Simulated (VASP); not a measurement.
# P2W: vacancies and antisites compared

Which native defect is cheapest in P2W, and how does that change with the growth condition? The start is a cell from a database of measured crystal structures.

Method: PBEsol; plane waves and PAW (W, P), in the first sound run; inputs show where later runs differ, in VASP 6.6.1.

### 1. The host crystal

It takes space group Cmc2_1 (No. 36, orthorhombic). The conventional cell has a = 3.165 Å, b = 11.160 Å, c = 4.973 Å, α = 90.00°, β = 90.00°, γ = 90.00°. Nearest to W lie 7 P at 2.48 to 2.49 Å. Nearest to P lie 1 P at 2.15 Å and 3 W at 2.49 Å. Nearest to P lie 1 P at 2.15 Å and 4 W at 2.48 to 2.49 Å. Farther neighbours are not listed.

Coordinates:

```cif
data_structure
_symmetry_space_group_name_H-M 'P 1'
_symmetry_Int_Tables_number 1
_cell_length_a 5.8000
_cell_length_b 5.8000
_cell_length_c 4.9732
_cell_angle_alpha 90.000
_cell_angle_beta 90.000
_cell_angle_gamma 148.334
_cell_volume 87.83
loop_
_atom_site_label
_atom_site_type_symbol
_atom_site_fract_x
_atom_site_fract_y
_atom_site_fract_z
_atom_site_occupancy
W1 W 0.09314 0.90686 0.50000 1
W2 W 0.90686 0.09314 0.00000 1
P3 P 0.29800 0.70200 0.30030 1
P4 P 0.70200 0.29800 0.80030 1
P5 P 0.42990 0.57010 0.61670 1
P6 P 0.57010 0.42990 0.11670 1
```

### 2. Relaxing the host crystal

The later steps need the crystal at this functional's own lattice; a raised cutoff keeps the stress reliable while the cell changes.

The input, INCAR:

```
SYSTEM = P2W
PREC = Accurate
ENCUT = 350
EDIFF = 1E-06
NELM = 120
ISMEAR = 0
SIGMA = 0.05
LREAL = .FALSE.
ALGO = Normal
GGA = PS
NBANDS = 22
LORBIT = 11
LWAVE = .FALSE.
LCHARG = .FALSE.
KPAR = 8
IBRION = 2
NSW = 40
ISIF = 3
EDIFFG = -0.02
POTIM = 0.4
```

The input, POSCAR:

```
P2W
1.0
    1.5824500000     -5.5799500000      0.0000000000
    1.5824500000      5.5799500000      0.0000000000
    0.0000000000      0.0000000000      4.9732000000
W P
2 4
Direct
    0.0931400000      0.9068600000      0.5000000000
    0.9068600000      0.0931400000      0.0000000000
    0.2980000000      0.7020000000      0.3003000000
    0.7020000000      0.2980000000      0.8003000000
    0.4299000000      0.5701000000      0.6167000000
    0.5701000000      0.4299000000      0.1167000000
```

The input, KPOINTS:

```
Automatic mesh
0
Gamma
6 6 4
0 0 0
```

Potentials, in the order of the species: W and P (PBE family, release 64).

On the command line:

```sh
> mpirun -np 8 vasp_std
```

Log:

```text
[banner, memory and clock lines left out]
running    8 mpi-ranks, on    1 nodes
 distrk:  each k-point on    1 cores,    8 groups
 distr:  one band on    1 cores,    1 groups

 POSCAR found type information on POSCAR W P
 POSCAR found :  2 types and       6 ions
|                                                                             |
|           W    W    AA    RRRRR   N    N  II  N    N   GGGG   !!!           |
|           W    W   A  A   R    R  NN   N  II  NN   N  G    G  !!!           |
|           W    W  A    A  R    R  N N  N  II  N N  N  G       !!!           |
|           W WW W  AAAAAA  RRRRR   N  N N  II  N  N N  G  GGG   !            |
|           WW  WW  A    A  R   R   N   NN  II  N   NN  G    G                |
|           W    W  A    A  R    R  N    N  II  N    N   GGGG   !!!           |
|                                                                             |
|     For optimal performance we recommend to set                             |
|       NCORE = 2 up to number-of-cores-per-socket                            |
|     NCORE specifies how many cores store one orbital (NPAR=cpu/NCORE).      |
|     This setting can greatly improve the performance of VASP for DFT.       |
|     The default, NCORE=1 might be grossly inefficient on modern             |
|     multi-core architectures or massively parallel machines. Do your        |
|     Unfortunately you need to use the default for GW and RPA                |
|     calculations (for HF NCORE is supported but not extensively tested      |
|     yet).                                                                   |
|                                                                             |

|                                                                             |
|               ----> ADVICE to this user running VASP <----                  |
|                                                                             |
|     You enforced a specific xc type in the INCAR file but a different       |
|     [... a line on the potential file left out ...]
|     I HOPE YOU KNOW WHAT YOU ARE DOING!                                     |
|                                                                             |

 LDA part: xc-table for (Slater+PW92), standard interpolation
 POSCAR, INCAR and KPOINTS ok, starting setup
 FFT: planning ... GRIDC
 FFT: planning ... GRID_SOFT
 FFT: planning ... GRID
 WAVECAR not read
 entering main loop
       N       E                     dE             d eps       ncg     rms          rms(c)
DAV:   1     0.777249945546E+02    0.77725E+02   -0.11039E+04  1716   0.938E+02
DAV:   2    -0.473287267576E+02   -0.12505E+03   -0.11628E+03  2148   0.217E+02
DAV:   3    -0.553815768419E+02   -0.80529E+01   -0.77814E+01  2386   0.515E+01
DAV:   4    -0.555585034398E+02   -0.17693E+00   -0.17595E+00  2282   0.774E+00
DAV:   5    -0.555631414628E+02   -0.46380E-02   -0.46352E-02  2386   0.115E+00    0.375E+01
DAV:   6    -0.539649119481E+02    0.15982E+01   -0.73201E+00  2664   0.133E+01    0.156E+01
DAV:   7    -0.537198475136E+02    0.24506E+00   -0.14068E+00  2322   0.703E+00    0.939E+00
DAV:   8    -0.536367111442E+02    0.83136E-01   -0.24189E-01  2412   0.312E+00    0.693E-01
DAV:   9    -0.536356817865E+02    0.10294E-02   -0.19078E-02  2234   0.783E-01    0.503E-01
DAV:  10    -0.536355321226E+02    0.14966E-03   -0.18090E-03  2138   0.249E-01    0.229E-01
DAV:  11    -0.536354845848E+02    0.47538E-04   -0.38316E-04  2342   0.111E-01    0.823E-02
DAV:  12    -0.536354873394E+02   -0.27545E-05   -0.65248E-05  2192   0.535E-02    0.176E-02
DAV:  13    -0.536354855597E+02    0.17797E-05   -0.57797E-06  2178   0.136E-02    0.748E-03
DAV:  14    -0.536354851068E+02    0.45289E-06   -0.15724E-06  1554   0.784E-03
   1 F= -.53635485E+02 E0= -.53634551E+02  d E =-.536355E+02
 curvature:   0.00 expect dE= 0.000E+00 dE for cont linesearch  0.000E+00
 trial: gam= 0.00000 g(F)=  0.444E-02 g(S)=  0.359E-01 ort = 0.000E+00 (trialstep = 0.100E+01)
 search vector abs. value=  0.404E-01
 bond charge predicted
       N       E                     dE             d eps       ncg     rms          rms(c)
DAV:   1    -0.536561508496E+02   -0.20665E-01   -0.11880E+00  1794   0.625E+00    0.236E+00
DAV:   2    -0.536394577979E+02    0.16693E-01   -0.35954E-02  2166   0.115E+00    0.157E+00
DAV:   3    -0.536316501659E+02    0.78076E-02   -0.22800E-02  1962   0.792E-01    0.364E-01
DAV:   4    -0.536314862335E+02    0.16393E-03   -0.10294E-03  2124   0.181E-01    0.133E-01
DAV:   5    -0.536314929545E+02   -0.67210E-05   -0.63688E-05  2418   0.410E-02    0.558E-02
DAV:   6    -0.536314952985E+02   -0.23440E-05   -0.84094E-06  2124   0.158E-02    0.843E-03
DAV:   7    -0.536314953491E+02   -0.50614E-07   -0.61139E-07  1368   0.558E-03
   2 F= -.53631495E+02 E0= -.53630497E+02  d E =0.398976E-02
[...]
3 F= -.53644829E+02 E0= -.53643866E+02  d E =-.934430E-02
[...]
4 F= -.53646180E+02 E0= -.53645183E+02  d E =-.135074E-02
[...]
5 F= -.53646255E+02 E0= -.53645250E+02  d E =-.142575E-02
[...]
6 F= -.53646846E+02 E0= -.53645831E+02  d E =-.590627E-03
 trial-energy change:   -0.000591  1 .order   -0.000589   -0.000865   -0.000312
 step:   1.4805(harm=  1.4805)  dis= 0.00447  next Energy=   -53.646932 (dE=-0.677E-03)
 bond charge predicted
       N       E                     dE             d eps       ncg     rms          rms(c)
DAV:   1    -0.536469200758E+02   -0.74257E-04   -0.98255E-03  1716   0.539E-01    0.551E-02
DAV:   2    -0.536469403583E+02   -0.20282E-04   -0.44791E-04  2242   0.139E-01    0.259E-02
DAV:   3    -0.536469359031E+02    0.44552E-05   -0.14738E-05  2418   0.232E-02    0.168E-02
DAV:   4    -0.536469333646E+02    0.25385E-05   -0.62103E-06  2154   0.128E-02    0.409E-03
DAV:   5    -0.536469333980E+02   -0.33438E-07   -0.68355E-07  1248   0.572E-03
   7 F= -.53646933E+02 E0= -.53645917E+02  d E =-.678243E-03
 curvature:  -1.03 expect dE=-0.834E-04 dE for cont linesearch -0.464E-09
 trial: gam= 0.08674 g(F)=  0.231E-04 g(S)=  0.581E-04 ort =-0.757E-06 (trialstep = 0.105E+01)
 search vector abs. value=  0.906E-04
 reached required accuracy - stopping structural energy minimisation
```

It took 50 s on 8 MPI ranks of Intel Xeon Platinum 8488C (Sapphire Rapids), shared host; peak memory 1.9 GiB.

Lines that name or quote the potential files are left out of all logs, and their timing lines are given in words.

From OUTCAR (step 2):

```text
ion  position               nearest neighbor table
   1  0.093  0.907  0.500-   5 2.48   5 2.48   6 2.49   6 2.49   4 2.49   4 2.49   3 2.49   2 3.24
                             2 3.24
   2  0.907  0.093  0.000-   6 2.48   6 2.48   5 2.49   5 2.49   3 2.49   3 2.49   4 2.49   1 3.24
                             1 3.24
   3  0.298  0.702  0.300-   5 2.15   2 2.49   2 2.49   1 2.49
   4  0.702  0.298  0.800-   6 2.15   1 2.49   1 2.49   2 2.49
   5  0.430  0.570  0.617-   3 2.15   1 2.48   1 2.48   2 2.49   2 2.49   6 2.94   6 2.94
   6  0.570  0.430  0.117-   4 2.15   2 2.48   2 2.48   1 2.49   1 2.49   5 2.94   5 2.94

  LATTYP: Found a base centered orthorhombic cell.
 ALAT       =     3.1649000000
 B/A-ratio  =     3.5261461658
 C/A-ratio  =     1.5713608645

 Subroutine GETGRP returns: Found  4 space group operations
 (whereof  2 operations were pure point group operations)

The static configuration has the point symmetry C_1h.
 The point group associated with its full space group is C_2v.

 Found     39 irreducible k-points:

   k-points           NKPTS =     39   k-points in BZ     NKDIM =     39   number of bands    NBANDS=     22

   dimension x,y,z NGX =    36 NGY =   36 NGZ =   30
   dimension x,y,z NGXF=    72 NGYF=   72 NGZF=   60

   ENCUT  =  350.0 eV  25.72 Ry    5.07 a.u.   8.85  8.85  7.59*2*pi/ulx,y,z

   NELECT =      32.0000    total number of electrons

 k-points in reciprocal lattice and weights: Automatic mesh
   0.00000000  0.00000000  0.00000000       0.007
   0.16666667 -0.00000000  0.00000000       0.028
   0.33333333 -0.00000000  0.00000000       0.028
   0.50000000  0.00000000  0.00000000       0.014
   0.16666667  0.16666667  0.00000000       0.014
   0.33333333  0.16666667  0.00000000       0.028
   0.50000000  0.16666667  0.00000000       0.028
  -0.33333333  0.16666667  0.00000000       0.028
  -0.16666667  0.16666667  0.00000000       0.014
[...]
-0.33333333  0.33333333  0.50000000       0.014
   0.50000000  0.50000000  0.50000000       0.007

 average (electrostatic) potential at core
       1 -36.0252       2 -36.0252       3 -79.6650       4 -79.6650       5 -79.9438
       6 -79.9438

 E-fermi :   9.3660

 k-point     1 :       0.0000    0.0000    0.0000
  band No.  band energies     occupation
    ...
     12       6.7401      2.00000
     13       7.1251      2.00000
     14       7.7635      2.00000
     15       8.0357      2.00000
     16       8.3955      2.00000
     17       9.6023      0.00000
     18      10.6351      0.00000
     19      10.6733      0.00000
     20      11.3021      0.00000
     21      12.1600      0.00000
    ...

 k-point     2 :       0.1667   -0.0000    0.0000
  band No.  band energies     occupation
    ...
     12       6.5416      2.00000
     13       6.8208      2.00000
     14       7.4208      2.00000
     15       8.3389      2.00000
     16       8.9663      2.00000
     17      10.1161      0.00000
     18      10.2776      0.00000
     19      11.3963      0.00000
     20      11.5087      0.00000
     21      12.2236      0.00000
    ...

 k-point     3 :       0.3333   -0.0000    0.0000
  band No.  band energies     occupation
    ...
     12       6.0043      2.00000
     13       6.0768      2.00000
     14       6.8068      2.00000
     15       7.8713      2.00000
     16       9.3599      1.13847
     17      10.5590      0.00000
     18      10.9854      0.00000
     19      11.1294      0.00000
     20      12.2463      0.00000
     21      12.3371      0.00000
    ...

  Total       -0.0703117      0.0592031     -0.0242489      0.0000000      0.0000000      0.0000000
  in kB       -1.2991893      1.0939301     -0.4480608      0.0000000      0.0000000      0.0000000
  external PRESSURE =      -0.2177733 kB  Pullay stress =       0.0000000 kB

  energy-cutoff  :      350.00
  volume of cell :       86.71
      direct lattice vectors                 reciprocal lattice vectors
     1.576567083 -5.561439622  0.000000000     0.317144767 -0.089904779  0.000000000
     1.576567083  5.561439622  0.000000000     0.317144767  0.089904779  0.000000000
     0.000000000  0.000000000  4.944655770     0.000000000  0.000000000  0.202238547

 POSITION                                       TOTAL-FORCE (eV/Angst)
 -----------------------------------------------------------------------------------
      1.57657      4.52889      2.47468         0.000000      0.007670      0.007413
      1.57657     -4.52889      0.00235         0.000000     -0.007670      0.007413
      1.57657      2.26084      1.48024         0.000000     -0.009520     -0.004204
      1.57657     -2.26084      3.95257         0.000000      0.009520     -0.004204
      1.57657      0.78242      3.05166         0.000000      0.008184     -0.003209
      1.57657     -0.78242      0.57933         0.000000     -0.008184     -0.003209
 -----------------------------------------------------------------------------------
    total drift:                               -0.000000     -0.000000      0.000414

  FREE ENERGIE OF THE ION-ELECTRON SYSTEM (eV)
  ---------------------------------------------------
  free  energy   TOTEN  =       -53.6469333980 eV

  energy  without entropy=      -53.6449012985  energy(sigma->0) =      -53.64591735

 reached required accuracy - stopping structural energy minimisation

 total charge
# of ion       s       p       d       tot
------------------------------------------
    1        0.562   0.685   4.481   5.728
    2        0.562   0.685   4.481   5.728
    3        1.030   1.454   0.000   2.484
    4        1.030   1.454   0.000   2.484
    5        1.021   1.467   0.000   2.488
    6        1.021   1.467   0.000   2.488
--------------------------------------------------
tot          5.226   7.214   8.961  21.401

[... 3 further parts left out ...]
```

The k-mesh is coarse for a metal. The PAW data sets were made with PBE, which is usual practice but a small mismatch for other functionals. The data set W keeps the semicore shell frozen, which is cheaper and a little less accurate. The run keeps the 4 symmetry operations of its start, so it cannot find a distortion of lower symmetry.

Relaxation path:

| step | energy less that of the first step (eV) | largest force (eV/Å) | pressure (GPa) | volume (Å³) |
| --- | --- | --- | --- | --- |
| 1 | 0.0000 | 0.1656 | -2.49 | 87.83 |
| 2 | 0.0040 | 0.1686 | 3.51 | 85.54 |
| 3 | -0.0093 | 0.1585 | 0.17 | 86.77 |
| 4 | -0.0107 | 0.0630 | -0.01 | 86.79 |
| 5 | -0.0108 | 0.0837 | -0.07 | 86.79 |
| 6 | -0.0114 | 0.0359 | -0.04 | 86.74 |
| 7 | -0.0114 | 0.0107 | -0.02 | 86.71 |

| conventional cell, symmetrised | before | after | change |
| --- | --- | --- | --- |
| a (Å) | 3.165 | 3.153 | -0.4 % |
| b (Å) | 11.160 | 11.123 | -0.3 % |
| c (Å) | 4.973 | 4.945 | -0.6 % |
| volume (Å³/atom) | 14.64 | 14.45 | -1.3 % |

The atoms that moved most (Å, as changes of fractional coordinates times the final cell):

| atom | dx | dy | dz | length |
| --- | --- | --- | --- | --- |
| P4 | 0.000 | -0.014 | -0.005 | 0.015 |
| P3 | 0.000 | 0.014 | -0.005 | 0.015 |

Final coordinates:

```xyz
6
Lattice="1.5766 -5.5614 0.0000 1.5766 5.5614 0.0000 0.0000 0.0000 4.9447" Properties=species:S:1:pos:R:3 pbc="T T T"
W     1.5766    4.5289    2.4747
W     1.5766   -4.5289    0.0023
P     1.5766    2.2608    1.4802
P     1.5766   -2.2608    3.9526
P     1.5766    0.7824    3.0517
P     1.5766   -0.7824    0.5793
```

Numbers from this step:

```yaml
electronic_cycles: 47
electrons: 32
free_energy_toten: -53.6469 eV
energy_at_zero_smearing: -53.6459 eV
fermi_energy: 9.366 eV
labelled_metallic_from_the_levels_on_this_mesh: yes
```

The run ended after 7 ionic steps, 0.011 eV below its first step, once forces and stress met EDIFFG = -0.02.

(Continued in part 2 of 7.)

[Lines on the potential files, build, host, timing and source positions are cut from VASP's logs without a mark.]

[Logs are printed without paths, hosts, clocks, repeated set-up lines and the standing remarks that a program may print on its own settings, such as how far it seeks lower states.]

[Hosts, paths, dates, database ids (printed as entryN), source tags and the programs' standing remarks are cut or masked in the printed files.]

[In band tables of VASP the shares of atoms and orbitals are scaled to a sum of 1 inside the atoms' spheres.]

[Runs that stopped without an error message from VASP are left out.]
